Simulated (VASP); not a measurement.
# RbLi3Rh (Pm-3m) in VASP: notebook

Runs on RbLi3Rh. Level: PBE. Tasks: single point, relaxation of cell and atoms.

All numbers are computed with VASP 6.6.1; they aren't measurements. Logs are shortened: lines on timing, memory, paths and dates and some standing lists are left out, and cuts for length are marked.

## (1) The cell of the first run

It takes space group Pm-3m (No. 221, cubic). Conventional cell: a = 4.996 Å, b = 4.996 Å, c = 4.996 Å, α = 90.00°, β = 90.00°, γ = 90.00°. Around Rb (site symmetry m-3m) lie 12 Li at 3.53 Å. Li (site symmetry 4/mmm) is surrounded by 2 Rh at 2.50 Å. Rh (site symmetry m-3m) has 6 Li at 2.50 Å as nearest neighbours.

The cell was built by a generator and needn't be a form met in nature.

## (2) Single point, PBE (species swapped into the DyBRh3 type (Pm-3m, No. 221))

INCAR

```
PREC = Accurate ; ENCUT = 520
EDIFF = 1E-7 ; ISMEAR = 0
SIGMA = 0.1 ; LREAL = False
LASPH = True ; NELM = 100
ALGO = Normal ; ISIF = 2
LWAVE = False ; LCHARG = False
GGA = PE ; NBANDS = 24
```

KPOINTS

```
Automatic mesh
0
Gamma
  8 8 8
```

POSCAR

```
RbLi3Rh
1.0
    4.9955084493      0.0000000000      0.0000000000
    0.0000000000      4.9955084493      0.0000000000
    0.0000000000      0.0000000000      4.9955084493
Rb Li Rh
1 3 1
Direct
    0.0000000000      0.0000000000      0.0000000000
    0.0000000000      0.5000000000      0.5000000000
    0.5000000000      0.0000000000      0.5000000000
    0.5000000000      0.5000000000      0.0000000000
    0.5000000000      0.5000000000      0.5000000000
```

Potentials or basis: VASP PAW PBE potentials, release 64 (Rb_sv, Li_sv, Rh_pv).

Started as:

```
$ cat potpaw_PBE.64/Rb_sv/POTCAR potpaw_PBE.64/Li_sv/POTCAR potpaw_PBE.64/Rh_pv/POTCAR > POTCAR
$ mpirun -np 1 vasp_std > vasp.out
```

OUTCAR:

```text
PREC = Accurate
   ENCUT = 520
   EDIFF = 1E-7
   ISMEAR = 0
   LREAL = False
   LASPH = True
   NELM = 100
   ISIF = 2
   GGA = PE

 ion  position               nearest neighbor table
   1  0.000  0.000  0.000-   2 3.53   3 3.53   4 3.53   2 3.53   3 3.53   2 3.53   4 3.53   2 3.53
                             3 3.53   4 3.53   3 3.53   4 3.53   5 4.33   5 4.33   5 4.33   5 4.33
   2  0.000  0.500  0.500-   5 2.50   5 2.50   1 3.53   1 3.53   1 3.53   1 3.53
   3  0.500  0.000  0.500-   5 2.50   5 2.50   1 3.53   1 3.53   1 3.53   1 3.53
   4  0.500  0.500  0.000-   5 2.50   5 2.50   1 3.53   1 3.53   1 3.53   1 3.53
   5  0.500  0.500  0.500-   2 2.50   3 2.50   4 2.50   4 2.50   3 2.50   2 2.50   1 4.33   1 4.33
                             1 4.33   1 4.33   1 4.33   1 4.33   1 4.33   1 4.33

  LATTYP: Found a simple cubic cell.
 ALAT       =     4.9955084493

  Lattice vectors:

 A1 = (   4.9955084493,   0.0000000000,   0.0000000000)
 A2 = (   0.0000000000,   4.9955084493,   0.0000000000)
 A3 = (   0.0000000000,   0.0000000000,   4.9955084493)

Analysis of symmetry for initial positions (statically):
=====================================================================
 Subroutine PRICEL returns:
 Original cell was already a primitive cell.

 Routine SETGRP: Setting up the symmetry group for a
 simple cubic supercell.

 Subroutine GETGRP returns: Found 48 space group operations
 (whereof 48 operations were pure point group operations)
 out of a pool of 48 trial point group operations.

The static configuration has the point symmetry O_h .

Analysis of symmetry for dynamics (positions and initial velocities):
=====================================================================
 Subroutine PRICEL returns:
 Original cell was already a primitive cell.

 Routine SETGRP: Setting up the symmetry group for a
 simple cubic supercell.

 Subroutine GETGRP returns: Found 48 space group operations
 (whereof 48 operations were pure point group operations)
 out of a pool of 48 trial point group operations.

The dynamic configuration has the point symmetry O_h .

 Subroutine INISYM returns: Found 48 space group operations
 (whereof 48 operations are pure point group operations),
 and found     1 'primitive' translations

----------------------------------------------------------------------------------------

                                     Primitive cell

  volume of cell :     124.6634

  direct lattice vectors                    reciprocal lattice vectors
     4.995508449  0.000000000  0.000000000     0.200179824  0.000000000  0.000000000
     0.000000000  4.995508449  0.000000000     0.000000000  0.200179824  0.000000000
     0.000000000  0.000000000  4.995508449     0.000000000  0.000000000  0.200179824

  length of vectors
     4.995508449  4.995508449  4.995508449     0.200179824  0.200179824  0.200179824

  position of ions in fractional coordinates (direct lattice)
     0.000000000  0.000000000  0.000000000
     0.000000000  0.500000000  0.500000000
     0.500000000  0.000000000  0.500000000
     0.500000000  0.500000000  0.000000000
     0.500000000  0.500000000  0.500000000

  ion indices of the primitive-cell ions
   primitive index   ion index
                 1           1
                 2           2
                 3           3
                 4           4
                 5           5

----------------------------------------------------------------------------------------

 KPOINTS: Automatic mesh

Automatic generation of k-mesh.
 Grid dimensions read from file:
 generate k-points for:    8    8    8

 Generating k-lattice:

  Cartesian coordinates                     Fractional coordinates (reciprocal lattice)
     0.025022478  0.000000000  0.000000000     0.125000000  0.000000000  0.000000000
     0.000000000  0.025022478  0.000000000     0.000000000  0.125000000  0.000000000
     0.000000000  0.000000000  0.025022478     0.000000000  0.000000000  0.125000000

  Length of vectors
     0.025022478  0.025022478  0.025022478

  Shift w.r.t. Gamma in fractional coordinates (k-lattice)
     0.000000000  0.000000000  0.000000000

 Subroutine IBZKPT returns following result:
 ===========================================

 Found     35 irreducible k-points:

 Following reciprocal coordinates:
            Coordinates               Weight
  0.000000  0.000000  0.000000      1.000000
  0.125000  0.000000  0.000000      6.000000
  0.250000  0.000000  0.000000      6.000000
  0.375000  0.000000  0.000000      6.000000
  0.500000  0.000000  0.000000      3.000000
  0.125000  0.125000  0.000000     12.000000
[... 16 lines left out ...]
  0.375000  0.375000  0.125000     24.000000
  0.500000  0.375000  0.125000     24.000000
 [... further k-points ...]
   k-points           NKPTS =     35   k-points in BZ     NKDIM =     35   number of bands    NBANDS=     24
   number of dos      NEDOS =    301   number of ions     NIONS =      5
   total plane-waves  NPLWV =  64000
   dimension x,y,z NGX =    40 NGY =   40 NGZ =   40
   dimension x,y,z NGXF=    80 NGYF=   80 NGZF=   80
   ions per type =               1   3   1
   NGX,Y,Z   is equivalent  to a cutoff of  13.31, 13.31, 13.31 a.u.
   NGXF,Y,Z  is equivalent  to a cutoff of  26.62, 26.62, 26.62 a.u.
 SYSTEM =  unknown system
   PREC   = accura    normal or accurate (medium, high low for compatibility)
   ISTART =      0    job   : 0-new  1-cont  2-samecut
   ICHARG =      2    charge: 1-file 2-atom 10-const
   ISPIN  =      1    spin polarized calculation?
   LNONCOLLINEAR =      F non collinear calculations
   LSORBIT =      F    spin-orbit coupling
   LASPH  =      T    aspherical Exc in radial PAW
   ENCUT  =  520.0 eV  38.22 Ry    6.18 a.u.   9.29  9.29  9.29*2*pi/ulx,y,z
   NELM   =    100;   NELMIN=  2; NELMDL= -5     # of ELM steps
   EDIFF  = 0.1E-06   stopping-criterion for ELM
   LREAL  =      F    real-space projection
   EDIFFG = 0.1E-05   stopping-criterion for IOM
   NSW    =      0    number of steps for IOM
   IBRION =     -1    ionic relax: 0-MD 1-quasi-New 2-CG
   NFREE  =      0    steps in history (QN), initial steepest desc. (CG)
   ISIF   =      2    stress and relaxation
   ISYM   =      2    0-nonsym 1-usesym 2-fastsym
   POTIM  = 0.5000    time-step for ionic-motion
   TEBEG  =    0.0;   TEEND  =   0.0 temperature during run
   PSTRESS=    0.0 pullay stress
   NELECT =      33.0000    total number of electrons
   NUPDOWN=      -1.0000    fix difference up-down
   EMIN   =  10.00;   EMAX   =-10.00  energy-range for DOS
   EFERMI =   0.00;   METHOD = LEGACY
   ISMEAR =     0;   SIGMA  =   0.10  broadening in eV -4-tet -1-fermi 0-gaus
   EFERMI_NEDOS =   21; number of points for ismear=-14 and -15
   IALGO  =     38    algorithm
   IMIX   =      4    mixing-type and parameters
     AMIX     =   0.40;   BMIX     =  1.00
     AMIX_MAG =   1.60;   BMIX_MAG =  1.00
  volume/ion in A,a.u.               =      24.93       168.25
  Fermi-wavevector in a.u.,A,eV,Ry     =   1.051154  1.986393 15.033421  1.104925
  Thomas-Fermi vector in A             =   2.186186
   LORBIT       =      0    0 simple, 1 ext, 2 COOP (PROOUT), +10 PAW based schemes
   GGA     = PE    functional components
   LHFCALC =     F    Hartree Fock is set to
   AEXX    =    0.0000 exact exchange contribution
   IVDW    =     0    specifies the selected vdW correction
   LEPSILON=     F    determine dielectric tensor
   LRPA    =     F    only Hartree local field effects (RPA)
 non-spin polarized calculation
 Gauss-broadening in eV      SIGMA  =   0.10
  energy-cutoff  :      520.00
  volume of cell :      124.66
 maximum number of plane-waves:      3407
 NGX is ok and might be reduce to    40
   NGX = 19   NGY = 19   NGZ = 19

 number of electron      33.0000022 magnetization

 Free energy of the ion-electron system (eV)
  ---------------------------------------------------
  ext. energy  EPLUGINS =         0.00000000
  ---------------------------------------------------
  free energy    TOTEN  =       -12.98248799 eV

  energy without entropy =      -12.97114381  energy(sigma->0) =      -12.97681590

 E-fermi :   1.7493     XC(G=0):  -7.8051

 val. band max:        1.7377408576   @ k =   0.5000   0.3750   0.1250
 cond. band min:       1.7677341188   @ k =   0.2500   0.1250   0.0000
 fundamental gap:      0.0299932612
 Fermi energy:         1.7493487433

 k-point     1 :       0.0000    0.0000    0.0000
  band No.  band energies     occupation
      1     -44.5093      2.00000
      2     -44.5061      2.00000
      3     -44.5061      2.00000
      4     -42.8282      2.00000
      5     -42.8282      2.00000
      6     -42.8282      2.00000
[... 16 lines left out ...]
     23       7.4343      0.00000
     24       7.4343      0.00000

 k-point     2 :       0.1250    0.0000    0.0000
  band No.  band energies     occupation
      1     -44.5095      2.00000
      2     -44.5066      2.00000
      3     -44.5060      2.00000
      4     -42.8282      2.00000
      5     -42.8282      2.00000
      6     -42.8272      2.00000
[... 16 lines left out ...]
     23       6.9127      0.00000
     24       6.9127      0.00000

 k-point     3 :       0.2500    0.0000    0.0000
  band No.  band energies     occupation
      1     -44.5103      2.00000
      2     -44.5076      2.00000
      3     -44.5060      2.00000
      4     -42.8282      2.00000
      5     -42.8282      2.00000
      6     -42.8249      2.00000
[... 16 lines left out ...]
     23       6.6475      0.00000
     24       7.3640      0.00000

 k-point     4 :       0.3750    0.0000    0.0000
  band No.  band energies     occupation
      1     -44.5118      2.00000
      2     -44.5080      2.00000
      3     -44.5061      2.00000
      4     -42.8282      2.00000
      5     -42.8282      2.00000
      6     -42.8225      2.00000
[... 16 lines left out ...]
     23       6.6915      0.00000
     24       7.4334      0.00000

 k-point     5 :       0.5000    0.0000    0.0000
  band No.  band energies     occupation
      1     -44.5125      2.00000
      2     -44.5082      2.00000
      3     -44.5061      2.00000
      4     -42.8282      2.00000
      5     -42.8282      2.00000
      6     -42.8216      2.00000
[... 16 lines left out ...]
     23       6.8022      0.00000
     24       7.4366      0.00000

 k-point     6 :       0.1250    0.1250    0.0000
  band No.  band energies     occupation
      1     -44.5096      2.00000
      2     -44.5069      2.00000
      3     -44.5063      2.00000
      4     -42.8282      2.00000
      5     -42.8272      2.00000
      6     -42.8272      2.00000
[... 16 lines left out ...]
     23       6.5947      0.00000
     24       7.1137      0.00000
[... 379 lines left out ...]
 k-point    21 :       0.3750    0.2500    0.1250
  band No.  band energies     occupation
      1     -44.5118      2.00000
      2     -44.5099      2.00000
      3     -44.5076      2.00000
      4     -42.8272      2.00000
      5     -42.8249      2.00000
      6     -42.8225      2.00000
[... 16 lines left out ...]
     23       6.7936      0.00000
     24       7.0813      0.00000

 k-point    22 :       0.5000    0.2500    0.1250
  band No.  band energies     occupation
      1     -44.5125      2.00000
      2     -44.5100      2.00000
      3     -44.5077      2.00000
      4     -42.8272      2.00000
      5     -42.8249      2.00000
      6     -42.8216      2.00000
[... 16 lines left out ...]
     23       7.0314      0.00000
     24       7.4941      0.00000

 k-point    23 :       0.3750    0.3750    0.1250
  band No.  band energies     occupation
      1     -44.5119      2.00000
      2     -44.5115      2.00000
      3     -44.5078      2.00000
      4     -42.8272      2.00000
      5     -42.8225      2.00000
      6     -42.8225      2.00000
[... 16 lines left out ...]
     23       6.9036      0.00000
     24       7.3704      0.00000

 k-point    24 :       0.5000    0.3750    0.1250
  band No.  band energies     occupation
      1     -44.5125      2.00000
      2     -44.5117      2.00000
      3     -44.5078      2.00000
      4     -42.8272      2.00000
      5     -42.8225      2.00000
      6     -42.8216      2.00000
[... 16 lines left out ...]
     23       7.0888      0.00000
     24       7.5779      0.00000

 [... further k-points ...]
[... 5 lines left out ...]
  --------------------------------------------------------------------------------------
  -------------------------------------------------------------------------------------
  Total       -0.0021304     -0.0021304     -0.0021304     -0.0000000     -0.0000000      0.0000000
  in kB       -0.0273797     -0.0273797     -0.0273797     -0.0000000     -0.0000000      0.0000000
  external PRESSURE =      -0.0273797 kB  Pullay stress =       0.0000000 kB

 VOLUME and BASIS-vectors are now :
 -----------------------------------------------------------------------------
  energy-cutoff  :      520.00
  volume of cell :      124.66
      direct lattice vectors                 reciprocal lattice vectors
     4.995508449  0.000000000  0.000000000     0.200179824  0.000000000  0.000000000
     0.000000000  4.995508449  0.000000000     0.000000000  0.200179824  0.000000000
     0.000000000  0.000000000  4.995508449     0.000000000  0.000000000  0.200179824

 POSITION                                       TOTAL-FORCE (eV/Angst)
 -----------------------------------------------------------------------------------
      0.00000      0.00000      0.00000         0.000000      0.000000      0.000000
      0.00000      2.49775      2.49775         0.000000      0.000000      0.000000
      2.49775      0.00000      2.49775         0.000000      0.000000      0.000000
      2.49775      2.49775      0.00000         0.000000      0.000000      0.000000
      2.49775      2.49775      2.49775         0.000000      0.000000      0.000000
 -----------------------------------------------------------------------------------
    total drift:                               -0.000000      0.000000     -0.000000

  FREE ENERGIE OF THE ION-ELECTRON SYSTEM (eV)
  ---------------------------------------------------
  free  energy   TOTEN  =       -12.9824879856 eV

  energy  without entropy=      -12.9711438074  energy(sigma->0) =      -12.97681590
```

Wall time 2.4 min (1 thread of Intel Xeon Platinum 8259CL at 2.50GHz (Skylake/Cascade Lake), shared host); peak memory 0.3 GiB.

Results:

| Property | Result |
| --- | --- |
| Free energy | -12.9825 eV |
| Band gap on the k mesh | none (metal or under the smearing width) |

Caveat: the cutoff is under 1.25 times the usual one of these potentials, so pressure, stress and relaxed cells hold a basis-set (Pulay) error.

[end of part 1 of 2]
